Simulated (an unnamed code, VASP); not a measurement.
# Si: VASP beside the unnamed code

One calculation is typed for both programs; each brings its own data sets. How far apart do they land? The cell is taken from a series of runs on this material, whose earlier steps may have relaxed, scaled, displaced or heated it; both programs get it as it stands.

Main program and level: unnamed code; plane waves, with VASP 6.6.1 beside it; HSE06.

### 1. Set-up

The structure is tetragonal, space group I4_1/amd (No. 141). Conventional cell: a = 3.804 Å, b = 3.804 Å, c = 5.474 Å, α = 90.00°, β = 90.00°, γ = 90.00°. Nearest to Si lie 4 Si at 2.34 Å.

### 2. The unnamed code: single point, HSE06

The unnamed code runs on its PAW soft_1 files.

A single point takes one fixed geometry, so differences don't come from the geometry; what else differs is listed under the comparison.

Contents of input.yaml:

```yaml
crystal:
  lattice:
    - [3.80358891, 0.0, 0.0]
    - [0.0, 3.80358891, 0.0]
    - [0.0, 0.0, 5.4735526925]
  atoms:
    - { symbol: Si, position: [0.0, 0.0, 0.5] }
    - { symbol: Si, position: [0.5, 0.0, 0.75] }
    - { symbol: Si, position: [0.5, 0.5, 0.0] }
    - { symbol: Si, position: [0.0, 0.5, 0.25] }
kpoints:
  mp_grid: { grid: [5, 5, 4] }
scf:
  occupations: { method: fermi_dirac, width: 0.02 }
hamiltonian:
  xc: hse06
  pseudopotentials: { kind: paw, paw: { folder: soft_1 } }
basis:
  ecutwfc: 600
output:
  forces: true
  stress: true
```

Launch:

```
$ dft run input.yaml --threads 8 --pin off --max-ram 18432MiB --backend cpu --events-out ev --progress --plain --runs-dir out
```

Numbers of over 12 decimals in the logs are rounded to 6 here.

The log of the run:

```text
Warning: output.stress: scf.convergence.dr2_threshold = 1e-7 eV (the SCF's general default) is looser than the 4e-10 eV advised for a printed stress (1e-10 eV for each atom of the cell: 4). What an SCF threshold leaves in a stress goes as its square root, and in the free energy as the threshold itself, and one threshold admits the most on a small cell: [figures from the program's tests cut] Set scf.convergence.dr2_threshold to 4e-10 eV or tighter. The threshold is an SCF's pass mark: one that does not reach it within its budget of iterations ends unconverged, or closes short of it on a stop that the run arms, and scf.convergence.dr2_threshold's page says what that costs each kind of run
Warning: output.stress: scf.exx.energy_threshold = 1e-6 eV is looser than the 4e-8 eV advised for a stress under a hybrid functional (1e-8 eV for each atom of the cell: 4). Every SCF of the exchange loop can meet its threshold on dr2 while the loop round them stops early: no threshold on dr2 bounds what that leaves in the stress. Set scf.exx.energy_threshold to 4e-8 eV or tighter. The threshold is the loop's pass mark: a loop that does not reach it within its budget of cycles ends unconverged, and scf.exx.energy_threshold's page has the law
Engine: dft, aarch64-unknown-linux-gnu
Pseudopotentials: kind: paw
Pseudopotential: Si, paw, valence charge 4, recommended cutoff 420 eV (normal), soft_1/Si.paw
Functional definition: HSE06
  parameter a = 0.25
  parameter omega = 0.11/bohr
  exchange = pbe_x - a*pbe_x_sr(omega) + a*exact_x_sr(omega)
  correlation = pbe_c
Crystal: 4 atoms, lattice volume = 79.187 Å³
Basis set: ecut = 600 eV, 2661 PW (Γ), exchange–correlation on 64×64×90 points (8 copies of the dense FFT grid, shifted against one another)
Bands: 12, of which v1, the nominal top of the filled ones, is band 8 counted from 1 (7 counted from 0)
Symmetry: 32 space group operations
Space group: I41/amd (ITA 141), of the structure as read, at distance tolerance 4.3e-5 Å
k-points: 18 of 100
Non-local potential: Si, projectors of the file, l = 0: 2, l = 1: 2, l = 2: 1
PAW form: soft (Blöchl's): semilocal exchange-correlation on the pseudo side does not see the compensation charge
PAW frozen core: Si, regenerated for the run's functional, and the local potential with it (the file was generated under x = pbe(κ = 0.804, μ = 0.219515), c = pbe(β = 0.066725))
PAW one-centre angular grid: Si, 110 points (default); XC on 64 Gauss nodes
Initial density: superposition of atomic densities (chi_scale 0.1, normalization cell)
Initial wavefunctions: pseudopotential atomic-orbital guess
Functional: x = pbe(κ = 0.804, μ = 0.219515), c = pbe(β = 0.066725), warm-up for x = pbe(κ = 0.804, μ = 0.219515) + 0.25 (exact − pbe) at short range (hse, ω = 0.207870 Å⁻¹), c = pbe(β = 0.066725); HSE06 as pw.x's `hse` composes it (authors' and Libxc's form: `xc: wpbeh`)
SCF iter   1: F=—  HF=-2543.501153 eV  |F-HF|=—  |Δ(HF+E_count)|=         —  Δρ=4.72e-2  dr2=1.60e0  ethr=1.00e-1  ⟨swp⟩=5.2  Hψ=825  notcnv=0
preconditioner: auto → none  [insulator: Δε(μ)=0.762 eV  Ē_g=8.157 eV  σ=0.020 eV  W_gap=1.00  n_scr=14 (ndim 8)  ℏωp=16.7 eV  f_vac=0.000  D(μ)=0.00/eV (n_scr^D=0)]
SCF iter   2: F=—  HF=-2543.199057 eV  |F-HF|=—  |Δ(HF+E_count)|=   3.02e-1  Δρ=2.14e-2  dr2=2.85e-1  ethr=9.97e-3  ⟨swp⟩=2.9  Hψ=459  notcnv=0  defer=2
iter 3 solved again at ethr=3.06e-6 eV; its pass at ethr=1.78e-3 eV (dr2=4.89e-4 eV) is discarded
SCF iter   3: F=—  HF=-2543.156725 eV  |F-HF|=—  |Δ(HF+E_count)|=   4.23e-2  Δρ=1.20e-3  dr2=7.21e-4  ethr=3.06e-6  ⟨swp⟩=5.7  Hψ=1419  notcnv=0  defer=14
eigensolver tolerance schedule calibrated: the retry pair's looser diagonalisation under-reported the residual by θ = 0.32 (0.12/decade); ethr = c·dr2/N_el runs at the constant in force after the calibration composes with the one it found (an armed cap, an earlier calibration), c = 7.4e-2
SCF iter   4: F=—  HF=-2543.157133 eV  |F-HF|=—  |Δ(HF+E_count)|=   4.09e-4  Δρ=2.32e-4  dr2=2.51e-5  ethr=3.06e-6  ⟨swp⟩=3.2  Hψ=481  notcnv=0  defer=7
SCF iter   5: F=-2543.157168 eV  HF=-2543.157168 eV  |F-HF|=9.09e-8  |Δ(HF+E_count)|=   3.45e-5  Δρ=1.57e-5  dr2=2.47e-7  ethr=1.16e-7  ⟨swp⟩=3.3  Hψ=525  notcnv=0  defer=4
SCF 1 stopped early in 5 iterations: F = -2543.157168 eV  dr2 = 2.47e-7
  greatest PAW one-centre occupation: 0.624 electrons in one spin orbital (limit 2), on the Si atom at site 3 (counted from 0), in its partial waves of l = 0
Initial density: handed on by an earlier stage of this run
Initial wavefunctions: those handed on with the density
Functional: x = pbe(κ = 0.804, μ = 0.219515) + 0.25 (exact − pbe) at short range (hse, ω = 0.207870 Å⁻¹), c = pbe(β = 0.066725); HSE06 as pw.x's `hse` composes it (authors' and Libxc's form: `xc: wpbeh`)
Exchange kernel: α = 0.2500, screened, ω = 0.2079 Å⁻¹, Wigner–Seitz truncation, v(0) = 1044.9465 eV·Å³, q-mesh 5×5×4, nearest image of the exchange supercell L = 19.02 Å, pair-density grid 20×20×32, without the augmentation charges, whose exchange is taken in its separable form by FFT convolution over the k-point mesh (sized by the pseudopotential files, 30×30×45 at the most), smooth part of the exact exchange by density-matrix convolution
Frozen-core exchange: fock
SCF iter   1: F=—  HF=-2545.127212 eV  |F-HF|=—  |Δ(HF+E_count)|=         —  Δρ=3.20e-3  dr2=6.01e-3  ethr=1.54e-8  ⟨swp⟩=11.6  Hψ=1626  notcnv=0
preconditioner: auto → none  [insulator: Δε(μ)=0.976 eV  Ē_g=9.229 eV  σ=0.020 eV  W_gap=1.00  n_scr=14 (ndim 8)  ℏωp=16.7 eV  f_vac=0.000  D(μ)=0.00/eV (n_scr^D=0)]
SCF iter   2: F=—  HF=-2545.124137 eV  |F-HF|=—  |Δ(HF+E_count)|=   3.07e-3  Δρ=9.56e-4  dr2=8.74e-4  ethr=1.54e-8  ⟨swp⟩=5.1  Hψ=870  notcnv=0
SCF iter   3: F=—  HF=-2545.130390 eV  |F-HF|=—  |Δ(HF+E_count)|=   6.25e-3  Δρ=3.09e-4  dr2=6.17e-5  ethr=1.54e-8  ⟨swp⟩=5.8  Hψ=960  notcnv=0
SCF iter   4: F=—  HF=-2545.130371 eV  |F-HF|=—  |Δ(HF+E_count)|=   1.87e-5  Δρ=3.39e-5  dr2=1.93e-5  ethr=1.54e-8  ⟨swp⟩=4.0  Hψ=626  notcnv=0
SCF iter   5: F=-2545.130537 eV  HF=-2545.130540 eV  |F-HF|=2.77e-6  |Δ(HF+E_count)|=   1.69e-4  Δρ=9.33e-5  dr2=5.95e-6  ethr=3.74e-9  ⟨swp⟩=5.1  Hψ=840  notcnv=0
SCF 2 stopped early in 5 iterations: F = -2545.130537 eV  dr2 = 5.95e-6
  greatest PAW one-centre occupation: 0.628 electrons in one spin orbital (limit 2), on the Si atom at site 3 (counted from 0), in its partial waves of l = 0
hybrid outer 1: dexx = +7.568e-3 eV, tail = 1.63e-5 eV
Exchange kernel: α = 0.2500, screened, ω = 0.2079 Å⁻¹, Wigner–Seitz truncation, v(0) = 1044.9465 eV·Å³, q-mesh 5×5×4, nearest image of the exchange supercell L = 19.02 Å, pair-density grid 20×20×32, without the augmentation charges, whose exchange is taken in its separable form by FFT convolution over the k-point mesh (sized by the pseudopotential files, 30×30×45 at the most), smooth part of the exact exchange by density-matrix convolution
Frozen-core exchange: fock
SCF iter   1: F=—  HF=-2545.130513 eV  |F-HF|=—  |Δ(HF+E_count)|=         —  Δρ=2.14e-5  dr2=3.45e-7  ethr=5.10e-7  ⟨swp⟩=4.2  Hψ=516  notcnv=0
preconditioner: auto → none  [insulator: Δε(μ)=1.023 eV  Ē_g=9.244 eV  σ=0.020 eV  W_gap=1.00  n_scr=14 (ndim 8)  ℏωp=16.7 eV  f_vac=0.000  D(μ)=0.00/eV (n_scr^D=0)]
SCF iter   2: F=—  HF=-2545.130513 eV  |F-HF|=—  |Δ(HF+E_count)|=   6.32e-8  Δρ=4.22e-6  dr2=1.42e-8  ethr=1.56e-9  ⟨swp⟩=3.9  Hψ=533  notcnv=0
SCF iter   3: F=-2545.130513 eV  HF=-2545.130513 eV  |F-HF|=4.29e-10  |Δ(HF+E_count)|=   5.93e-8  Δρ=1.12e-6  dr2=1.11e-9  ethr=1.78e-11  ⟨swp⟩=4.9  Hψ=772  notcnv=0  defer=4
SCF 3 converged in 3 iterations: F = -2545.130513 eV  dr2 = 1.11e-9
  Residual-converged pass: ⟨swp⟩=2.6  Hψ=387  notcnv=0  max |occ|·‖R‖ = 2.4e-6 eV (tolerance 2.4e-6 eV)  dr2=1.11e-9  dr2_onsite=5.56e-11  max |Δocc| = 4.0e-22
hybrid outer 2: dexx = +7.215e-8 eV, tail = 2.55e-9 eV, Δε = 1.19e-3 eV (about 3.85e-5 eV left of the loop's levels)
hybrid SCF converged: 2 outer / 8 inner (+5 warm-up), last move |dexx| = 7.22e-8 eV, tail = 2.55e-9 eV
Stability not checked: this state was not tested for a lower state beside it, because the functional holds exact exchange (a hybrid, or Hartree-Fock), whose exchange loop this test does not read (fock_operator; see scf.lower_state_search)
Free energy (F): -2545.130513 eV
Frozen-core exchange: fock
Harris-Foulkes:  -2545.130513 eV  (|F-HF|=4.29e-10)
Internal energy: -2545.130513 eV  (E = F + TS)
E sigma→0 (E₀):  -2545.130513 eV
Fermi energy:    6.550498 eV
--- Per-component energies (eV) ---
  E_band       = 6.178839
  E_kinetic    = 163.834171
  E_local      = -95.281370  (includes V_loc(G=0)·N_el)
  E_nonlocal   = 89.676845
  E_hartree    = 29.661697
  E_xc         = -184.245131
  E_vxc        = -156.293426  (∫ρ·V_xc dr)
  E_exx        = -22.441510  (= α·E_x^exact, valence–valence)
  E_paw        = -2067.298408  (= ΣΔE_a)
  E_vpaw       = -10.198027  (= ΣTr[D̂ρ^β])
  E_aug_tail   = 0.000034  (compensation charges beyond the density's cutoff)
  E_ewald      = -458.800376
  E_core_change = -0.236465  (= ΣΔE_core)
  E_smearing   = -0.000000  (= −TS)
  E_closure    = 0.000000  (closes the sum)
  Σ components = -2545.130513   (vs F -2545.130513, Δ=-4.55e-13)
--- Forces (eV/Å), atoms counted from 1 ---
  atom   1  Si     0.00000000     0.00000000     0.00000000
  atom   2  Si    -0.00000000     0.00000000     0.00000000
  atom   3  Si     0.00000000     0.00000000    -0.00000000
  atom   4  Si    -0.00000000     0.00000000     0.00000000
  max |Σ_I F_I| component: 2.78e-17 eV/Å
--- Stress (GPa, compression-positive) ---
        2.516400       0.000000       0.000000
        0.000000       2.516400       0.000000
        0.000000       0.000000       0.057605
  P = ⅓ Tr σ = 1.6968 GPa (16.968 kbar)
--- Band table (eV; the first three rows and the last of 18) ---
  k-point 0: bands = ["-7.3700", "-2.7808", "-2.7808", "2.9219", "2.9219", "5.9216", "6.0459", "6.0459", "7.3641", "7.3641"]
  k-point 1: bands = ["-7.0706", "-4.7304", "-0.4476", "3.1968", "3.1968", "4.5295", "5.1938", "5.1938", "7.2795", "8.2093"]
  k-point 2: bands = ["-6.1810", "-6.1810", "2.0837", "2.0837", "3.9974", "3.9974", "3.9974", "3.9974", "7.8323", "7.8323"]
  k-point 17: bands = ["-3.5779", "-3.5779", "-1.4974", "-1.4974", "1.3447", "1.3447", "2.8351", "2.8351", "9.7251", "9.7251"]
  guard bands above this table: 2 of the run's 12 bands. The solve was not asked for them (output.publish_guard_bands: true or output.eigenvalues: true publishes all)
```

Together with a second run for the bands (not shown), it took 2.7 min on 8 threads of Arm Neoverse V2, shared host.

The run ends at a pressure of 1.70 GPa.

(Part 1 of 2 ends here.)

[Lines on the potential files, build, host, timing and source positions are cut from VASP's logs without a mark.]

[Logs are printed without paths, hosts, clocks, repeated set-up lines and the standing remarks that a program may print on its own settings, such as how far it seeks lower states.]

[Hosts, paths, dates, database ids (printed as entryN), source tags and the programs' standing remarks are cut or masked in the printed files.]

[VASP runs that did not converge can be left out without a line of their own.]
